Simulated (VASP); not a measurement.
# Sc3CdN (P1) in VASP: single point with r2SCAN

Aim: the single point of Sc3CdN with r2SCAN.

All numbers are computed with VASP 6.6.1; they aren't measurements. Logs are shortened: lines on timing, memory, paths and dates and some standing lists are left out, and cuts for length are marked.

### 1 The crystal as given

The typed cell holds 5 atoms: a = 4.314 Å, b = 4.470 Å, c = 4.497 Å, α = 88.40°, β = 90.27°, γ = 90.05°.

The cell was built by a generator and needn't be a form met in nature.

### 2 Single point, r2SCAN

The input, POSCAR:

```
Sc3CdN
1.0
    4.3143593800     -0.0018295200     -0.0103649500
   -0.0018295200      4.4694348500      0.0626303900
   -0.0103649500      0.0626303900      4.4967021800
Cd N Sc
1 1 3
Direct
    0.9962840000      0.9862460000      0.0019830000
    0.4806560000      0.4762010000      0.5174260000
    0.4974790000      0.4786690000      0.0057220000
    0.9955450000      0.4939770000      0.5004250000
    0.5275400000      0.9824750000      0.5351760000
```

The input, INCAR.step1:

```
SYSTEM = Sc3CdN
PREC = Accurate ; ENCUT = 520
ISMEAR = -1 ; SIGMA = 0.1
LREAL = .False. ; LASPH = .True.
NELM = 100 ; NBANDS = 33
GGA = PE ; ALGO = Normal
EDIFF = 1E-4 ; LWAVE = .True.
LCHARG = .False.
```

The input, INCAR.step2:

```
SYSTEM = Sc3CdN
PREC = Accurate ; ENCUT = 520
EDIFF = 1E-6 ; ISMEAR = -1
SIGMA = 0.1 ; LREAL = .False.
LASPH = .True. ; NELM = 100
ALGO = Normal ; ISIF = 2
LWAVE = .False. ; LCHARG = .False.
METAGGA = R2SCAN ; LMIXTAU = .True.
NBANDS = 33 ; ISTART = 1
```

The input, KPOINTS:

```
Automatic mesh
0
Gamma
  4 4 4
  0.5 0 0.5
```

Potentials or basis: VASP PAW PBE potentials, release 64 (Cd, N, Sc_sv).

On the command line:

```console
$ cat potpaw_PBE.64/Cd/POTCAR potpaw_PBE.64/N/POTCAR potpaw_PBE.64/Sc_sv/POTCAR > POTCAR
$ cp INCAR.step1 INCAR
$ mpirun -np 1 vasp_std > vasp.out
$ cp INCAR.step2 INCAR
$ mpirun -np 1 vasp_std > vasp.out
```

OUTCAR:

```text
SYSTEM = Sc3CdN
   PREC = Accurate
   ENCUT = 520
   EDIFF = 1E-6
   ISMEAR = -1
   LREAL = .False.
   LASPH = .True.
   NELM = 100
   ISIF = 2
   METAGGA = R2SCAN
   ISTART = 1

 ion  position               nearest neighbor table
   1  0.996  0.986  0.002-   5 2.91   3 3.08   3 3.08   4 3.10   5 3.12   3 3.13   3 3.14   5 3.14
                             4 3.15   4 3.19   4 3.23   5 3.31
   2  0.481  0.476  0.517-   4 2.10   3 2.20   5 2.22   4 2.22   5 2.28   3 2.30
   3  0.497  0.479  0.006-   2 2.20   2 2.30   5 3.05   1 3.08   1 3.08   4 3.09   5 3.11   4 3.11
                             1 3.13   4 3.13   4 3.13   1 3.14   5 3.21   5 3.32
   4  0.996  0.494  0.500-   2 2.10   2 2.22   5 2.98   5 3.05   3 3.09   1 3.10   3 3.11   3 3.13
                             3 3.13   1 3.15   5 3.17   1 3.19   1 3.23   5 3.24
   5  0.528  0.982  0.535-   2 2.22   2 2.28   1 2.91   4 2.98   3 3.05   4 3.05   3 3.11   1 3.12
                             1 3.14   4 3.17   3 3.21   4 3.24   1 3.31   3 3.32

  LATTYP: Found a triclinic cell.
 ALAT       =     4.4971502636
 B/A-ratio  =     0.9939347725
 C/A-ratio  =     0.9593569184
 COS(alpha) =     0.0008669716
 COS(beta)  =     0.0047128649
 COS(gamma) =     0.0279365306

  Lattice vectors:

 A1 = (  -0.0103649500,   0.0626303900,   4.4967021800)
 A2 = (  -0.0018295200,   4.4694348500,   0.0626303900)
 A3 = (  -4.3143593800,   0.0018295200,   0.0103649500)

Analysis of symmetry for initial positions (statically):
=====================================================================
 Subroutine PRICEL returns:
 Original cell was already a primitive cell.

 Routine SETGRP: Setting up the symmetry group for a
 triclinic supercell.

 Subroutine GETGRP returns: Found  1 space group operations
 (whereof  1 operations were pure point group operations)
 out of a pool of  2 trial point group operations.

The static configuration has the point symmetry C_1 .

Analysis of symmetry for dynamics (positions and initial velocities):
=====================================================================
 Subroutine PRICEL returns:
 Original cell was already a primitive cell.

 Routine SETGRP: Setting up the symmetry group for a
 triclinic supercell.

 Subroutine GETGRP returns: Found  1 space group operations
 (whereof  1 operations were pure point group operations)
 out of a pool of  2 trial point group operations.

The dynamic configuration has the point symmetry C_1 .

 Subroutine INISYM returns: Found  1 space group operations
 (whereof  1 operations are pure point group operations),
[... 103 lines left out ...]
   LREAL  =      F    real-space projection
   EDIFFG = 0.1E-04   stopping-criterion for IOM
   NSW    =      0    number of steps for IOM
   IBRION =     -1    ionic relax: 0-MD 1-quasi-New 2-CG
   NFREE  =      0    steps in history (QN), initial steepest desc. (CG)
   ISIF   =      2    stress and relaxation
   ISYM   =      2    0-nonsym 1-usesym 2-fastsym
   POTIM  = 0.5000    time-step for ionic-motion
   TEBEG  =    0.0;   TEEND  =   0.0 temperature during run
   PSTRESS=    0.0 pullay stress
   NELECT =      50.0000    total number of electrons
   NUPDOWN=      -1.0000    fix difference up-down
   EMIN   =  10.00;   EMAX   =-10.00  energy-range for DOS
   EFERMI =   0.00;   METHOD = LEGACY
   ISMEAR =    -1;   SIGMA  =   0.10  broadening in eV -4-tet -1-fermi 0-gaus
   EFERMI_NEDOS =   21; number of points for ismear=-14 and -15
   IALGO  =     38    algorithm
   IMIX   =      4    mixing-type and parameters
     AMIX     =   0.40;   BMIX     =  1.00
     AMIX_MAG =   1.60;   BMIX_MAG =  1.00
  volume/ion in A,a.u.               =      17.34       117.00
  Fermi-wavevector in a.u.,A,eV,Ry     =   1.362719  2.575165 25.266051  1.857002
  Thomas-Fermi vector in A             =   2.489184
   LORBIT       =      0    0 simple, 1 ext, 2 COOP (PROOUT), +10 PAW based schemes
   METAGGA = R2SCAN    functional components
   LHFCALC =     F    Hartree Fock is set to
   AEXX    =    0.0000 exact exchange contribution
   IVDW    =     0    specifies the selected vdW correction
   LEPSILON=     F    determine dielectric tensor
   LRPA    =     F    only Hartree local field effects (RPA)
 non-spin polarized calculation
  energy-cutoff  :      520.00
  volume of cell :       86.69
 maximum number of plane-waves:      2346
   NGX = 17   NGY = 17   NGZ = 17

 number of electron      50.0000004 magnetization

 Free energy of the ion-electron system (eV)
  ---------------------------------------------------
  ext. energy  EPLUGINS =         0.00000000
  ---------------------------------------------------
  free energy    TOTEN  =       -68.75014374 eV

  energy without entropy =      -68.69052667  energy(sigma->0) =      -68.72033520

 E-fermi :   4.6523     XC(G=0): -11.8113

 val. band max:        4.4650788902   @ k =  -0.1250  -0.2500   0.1250
 cond. band min:       4.7080560865   @ k =   0.1250   0.0000   0.1250
 fundamental gap:      0.2429771964
 Fermi energy:         4.6522764188

 k-point     1 :       0.1250    0.0000    0.1250
  band No.  band energies     occupation
      1     -46.9167      2.00000
      2     -46.8343      2.00000
      3     -46.7309      2.00000
      4     -24.8008      2.00000
      5     -24.7545      2.00000
      6     -24.7322      2.00000
[... 853 lines left out ...]
     32       7.6794      0.00000
     33       7.8883      0.00000

 [... further k-points ...]

------------------------ aborting loop because EDIFF is reached ----------------------------------------

  FORCE on cell =-STRESS in cart. coord.  units (eV):
  Direction    XX          YY          ZZ          XY          YZ          ZX
  --------------------------------------------------------------------------------------
  -------------------------------------------------------------------------------------
  Total        4.3219080      0.9725557      0.7140331     -0.1085598     -1.2606380      0.4594682
  in kB       79.8748918     17.9741869     13.1963291     -2.0063367    -23.2983498      8.4916134
  external PRESSURE =      37.0151360 kB  Pullay stress =       0.0000000 kB

 VOLUME and BASIS-vectors are now :
 -----------------------------------------------------------------------------
  energy-cutoff  :      520.00
  volume of cell :       86.69
      direct lattice vectors                 reciprocal lattice vectors
     4.314359380 -0.001829520 -0.010364950     0.231785439  0.000087409  0.000533051
    -0.001829520  4.469434850  0.062630390     0.000087409  0.223785645 -0.003116701
    -0.010364950  0.062630390  4.496702180     0.000533051 -0.003116701  0.222429835

 POSITION                                       TOTAL-FORCE (eV/Angst)
 -----------------------------------------------------------------------------------
      4.29650      4.40626      0.06036         0.191369     -0.079948      0.396514
      2.06749      2.15988      2.35155         1.084725      0.292779     -0.227389
      2.14537      2.13883      0.05055        -0.272570     -0.009852      0.518586
      4.28905      2.23732      2.27088         0.100306     -0.310140      0.115235
      2.26865      4.42366      2.46259        -1.103829      0.107161     -0.802946
 -----------------------------------------------------------------------------------
    total drift:                                0.012190     -0.000153     -0.003041

  FREE ENERGIE OF THE ION-ELECTRON SYSTEM (eV)
  ---------------------------------------------------
  free  energy   TOTEN  =       -68.7501437404 eV

  energy  without entropy=      -68.6905266669  energy(sigma->0) =      -68.72033520
```

Wall time 3.5 min (1 thread of Intel Xeon Platinum 8488C (Sapphire Rapids), shared host); peak memory 0.25 GiB.

What came out:

```yaml
Free_energy: -68.7501 eV
Pressure: 3.7 GPa
Largest_force: 1.369 eV/Å
Band_gap_on_the_k_mesh: 0.24 eV, indirect (least direct gap 0.25 eV)
```

Forces in eV/Å, atoms in the order of the input:
```
Cd   0.191 -0.080  0.397
N    1.085  0.293 -0.227
Sc  -0.273 -0.010  0.519
Sc   0.100 -0.310  0.115
Sc  -1.104  0.107 -0.803
```

Stress tensor (GPa, compression positive):
```
 7.99 -0.20  0.85
-0.20  1.80 -2.33
 0.85 -2.33  1.32
```

Levels at points of the mesh, in eV from the valence-band top:
```csv
k point,band 23,band 24,band 25,band 26,band 27,band 28
"(0.12, 0.00, 0.12)",-0.30,-0.07,-0.01,0.24,0.31,2.10
```

Caveat: the PAW data sets were made with another functional, which shifts forces and pressure a little. A k mesh can miss the band edges.
